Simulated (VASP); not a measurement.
Output of a VASP run:

**OSZICAR**
```
...
   1 F= 0.77512125E+01 E0= 0.77511691E+01  d E =0.775121E+01
       N       E                     dE             d eps       ncg     rms          rms(c)
DAV:   1    -0.136752370494E+02   -0.10084E+02   -0.23893E+02  2062   0.216E+02    0.430E+01
DAV:   2    -0.465514530757E+00    0.13210E+02   -0.37791E+01  1987   0.910E+01    0.985E+00
DAV:   3     0.371630893051E+00    0.83715E+00   -0.19822E+00  2147   0.130E+01    0.595E+00
DAV:   4     0.493998156258E+00    0.12237E+00   -0.16700E-01  1982   0.300E+00    0.443E+00
DAV:   5     0.511930779107E+00    0.17933E-01   -0.20046E-02  2182   0.179E+00    0.178E+00
DAV:   6     0.513593505854E+00    0.16627E-02   -0.12419E-02  2087   0.106E+00    0.201E-01
DAV:   7     0.513628831680E+00    0.35326E-04   -0.68110E-04  2097   0.285E-01    0.143E-01
DAV:   8     0.513587968639E+00   -0.40863E-04   -0.70603E-05  2207   0.743E-02    0.843E-02
DAV:   9     0.513585541137E+00   -0.24275E-05   -0.16789E-05  1972   0.445E-02    0.172E-02
DAV:  10     0.513584656274E+00   -0.88486E-06   -0.25399E-06  1830   0.166E-02
   2 F= 0.90203752E+01 E0= 0.90203596E+01  d E =0.126916E+01
       N       E                     dE             d eps       ncg     rms          rms(c)
DAV:   1    -0.959386339764E+01   -0.10107E+02   -0.13965E+02  1877   0.171E+02    0.316E+01
DAV:   2    -0.398489549412E+01    0.56090E+01   -0.13039E+01  2017   0.627E+01    0.197E+01
DAV:   3    -0.328092736289E+01    0.70397E+00   -0.10436E+00  2077   0.142E+01    0.173E+01
DAV:   4    -0.299730180029E+01    0.28363E+00   -0.37152E-01  1917   0.656E+00    0.430E+00
DAV:   5    -0.298954170951E+01    0.77601E-02   -0.26038E-02  2102   0.174E+00    0.153E+00
DAV:   6    -0.298885318801E+01    0.68852E-03   -0.37907E-03  2105   0.815E-01    0.657E-01
DAV:   7    -0.298893740058E+01   -0.84213E-04   -0.11077E-03  2177   0.361E-01    0.183E-01
DAV:   8    -0.298893586914E+01    0.15314E-05   -0.60177E-05  2012   0.728E-02    0.310E-02
DAV:   9    -0.298893833339E+01   -0.24642E-05   -0.36998E-06  2122   0.196E-02    0.136E-02
DAV:  10    -0.298893812475E+01    0.20864E-06   -0.52045E-07  1379   0.684E-03
   3 F= 0.76083300E+01 E0= 0.76082813E+01  d E =-.142883E+00
       N       E                     dE             d eps       ncg     rms          rms(c)
DAV:   1    -0.294135144930E+01    0.47587E-01   -0.73799E-02  1897   0.389E+00    0.451E-01
DAV:   2    -0.293795320915E+01    0.33982E-02   -0.74773E-03  2037   0.157E+00    0.260E-01
DAV:   3    -0.293758926579E+01    0.36394E-03   -0.96906E-04  2057   0.397E-01    0.212E-01
DAV:   4    -0.293755893612E+01    0.30330E-04   -0.10703E-04  1997   0.123E-01    0.285E-02
DAV:   5    -0.293755563905E+01    0.32971E-05   -0.26441E-05  2277   0.978E-02    0.178E-02
DAV:   6    -0.293755664299E+01   -0.10039E-05   -0.38670E-06  1867   0.216E-02    0.780E-03
DAV:   7    -0.293755665887E+01   -0.15886E-07   -0.75863E-08   951   0.453E-03
   4 F= 0.76073268E+01 E0= 0.76072778E+01  d E =-.143886E+00
       N       E                     dE             d eps       ncg     rms          rms(c)
DAV:   1    -0.292236809688E+01    0.15189E-01   -0.65927E-03  1892   0.116E+00    0.135E-01
DAV:   2    -0.292206585663E+01    0.30224E-03   -0.66158E-04  2047   0.469E-01    0.789E-02
DAV:   3    -0.292203421976E+01    0.31637E-04   -0.85262E-05  2072   0.118E-01    0.642E-02
DAV:   4    -0.292203322853E+01    0.99123E-06   -0.95464E-06  1997   0.363E-02
   5 F= 0.76072861E+01 E0= 0.76072370E+01  d E =-.143926E+00
```

**OUTCAR**
```
------------------------ aborting loop because EDIFF is reached ----------------------------------------
  FORCE on cell =-STRESS in cart. coord.  units (eV):
  Direction    XX          YY          ZZ          XY          YZ          ZX
  --------------------------------------------------------------------------------------
  Total       10.5244144     10.5244144     10.5244144     -0.0000000      0.0000000     -0.0000000
  in kB      449.7903756    449.7903756    449.7903756     -0.0000000      0.0000000     -0.0000000
  external PRESSURE =      -0.2096244 kB  Pullay stress =     450.0000000 kB
  volume of cell :       37.49
      direct lattice vectors                 reciprocal lattice vectors
     0.000000000  2.656375440  2.656375440    -0.188226405  0.188226405  0.188226405
     2.656375440  0.000000000  2.656375440     0.188226405 -0.188226405  0.188226405
     2.656375440  2.656375440  0.000000000     0.188226405  0.188226405 -0.188226405
  FREE ENERGIE OF THE ION-ELECTRON SYSTEM (eV)
  ---------------------------------------------------
  free  energy   TOTEN  =        -2.9220332285 eV

  energy  without entropy=       -2.9221804827  energy(sigma->0) =       -2.92208231
  enthalpy is  TOTEN    =         7.6072860653 eV   P V=       10.5293192939

 reached required accuracy - stopping structural energy minimisation
```
(Selected blocks of OUTCAR.)

**POSCAR**
```
HgS
1
    0.0000000000     2.7230946132     2.7230946132
    2.7230946132     0.0000000000     2.7230946132
    2.7230946132     2.7230946132     0.0000000000
Hg S
1 1
Direct
  0.0000000000   0.0000000000   0.0000000000
  0.2500000000   0.2500000000   0.2500000000
```

Q: Reconstruct the remaining input files.

A: Several could match; the one computed here: the input of the run itself, PBE GGA, plane waves, VASP's PBE PAW potentials (set 64).

**INCAR**
```
PREC = Accurate
ENCUT = 500   ! plane-wave cut-off (eV)
ISIF = 3
IBRION = 2   ! conjugate gradients
LMAXMIX = 6   ! l cut-off of mixed one-centre charges
EDIFF = 1E-6
PSTRESS = 450
LWAVE = F
NSW = 40
LCHARG = F
SYSTEM = HgS
SIGMA = 0.1
NELM = 100
ALGO = Normal   ! blocked Davidson
ISMEAR = 1
LASPH = T
EDIFFG = -0.02   ! ionic stop
GGA = PE   ! PBE
LREAL = F   ! projection in real space or not
```

KPOINTS:
```
Automatic mesh
0
Gamma
12 12 12
0 0 0
```

POTCAR, in this order: Hg S (PBE.64 set). Program: vasp_std.

Energy and stress use the plane-wave basis of the starting cell.

The compound is HgS in the zinc blende structure, metacinnabar; cinnabar is the stable form. This run relaxes it under an external pressure of 45 GPa. Symmetry was kept, so distortions that lower it aren't found.
